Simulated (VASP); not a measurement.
Here is the system:

```
MnF2
1.0
    4.92082     0.00000     0.00000
    0.00000     4.92082     0.00000
    0.00000     0.00000     3.34287
Mn F
2 4
Direct
  0.50000   0.50000   0.50000
  0.00000   0.00000   0.00000
  0.69517   0.69517   0.00000
  0.30483   0.30483   0.00000
  0.80483   0.19517   0.50000
  0.19517   0.80483   0.50000
```

All values below come from PBE GGA, VASP's PBE PAW potentials (set 64) (plane waves; VASP). Settings: 400 eV cut-off, 4×4×5 Γ-centred mesh, Fermi-Dirac smearing of 0.050 eV, potentials Mn_pv F.

At this cut-off the stress carries a Pulay error, which pulls relaxed volumes low. Energy and stress use the plane-wave basis of the starting cell. The run starts ferromagnetic, whereas real MnF2 orders antiferromagnetically. Other spin orders were not tried in this run.

The ions, cell shape and volume are relaxed. Which structure does the run end with?

```
MnF2
1.0
    4.81503     0.00000     0.00000
    0.00000     4.81503     0.00000
    0.00000     0.00000     3.29556
Mn F
2 4
Cartesian
  2.40751   2.40751   1.64778
  0.00000   0.00000   0.00000
  3.35033   3.35033   0.00000
  1.46470   1.46470   0.00000
  3.87221   0.94282   1.64778
  0.94282   3.87221   1.64778
```
Space group P4_2/mnm (136), at a tolerance of 0.03 Å. The cell ends with 10.00 μB, on the sites 4.59 4.59 0.09 0.09 0.09 0.09 μB.

How do energy and volume change from the first to the last step?

The energy (σ→0) changes by -21.2 meV/atom and the volume by -5.6 %, in 9 ionic steps. Both figures carry the basis error: with the set of plane waves fixed, shrinking the cell raises the effective cut-off, which by itself lowers the energy. They are not the converged PBE relaxation energy and volume change, and the final cell is not PBE's equilibrium cell.

| step | E(σ→0) (eV) | max force (eV/Å) | pressure (GPa) | volume (Å³) |
|---|---|---|---|---|
| 1 | -39.3902 | 0.004 | -8.66 | 80.95 |
| 2 | -39.4181 | 0.121 | 8.61 | 72.70 |
| 3 | -39.5155 | 0.057 | -0.08 | 76.47 |
| 4 | -39.5155 | 0.059 | 0.11 | 76.39 |
| 5 | -39.5172 | 0.026 | 0.11 | 76.34 |
| 6 | -39.5176 | 0.003 | 0.12 | 76.30 |
| 7 | -39.5176 | 0.000 | 0.13 | 76.30 |
| 8 | -39.5176 | 0.002 | 0.11 | 76.30 |
| 9 | -39.5176 | 0.001 | -0.09 | 76.41 |

The structure comes from a computed database's MnF2 entry; how it stands against other phases isn't given here. This run relaxes it. Symmetry was kept, so distortions that lower it aren't found. The run is one of a series of settings (EDIFFG = -0.01, IBRION = 2, ISIF = 3, NSW = 50 against the base run), some of them coarse on purpose.
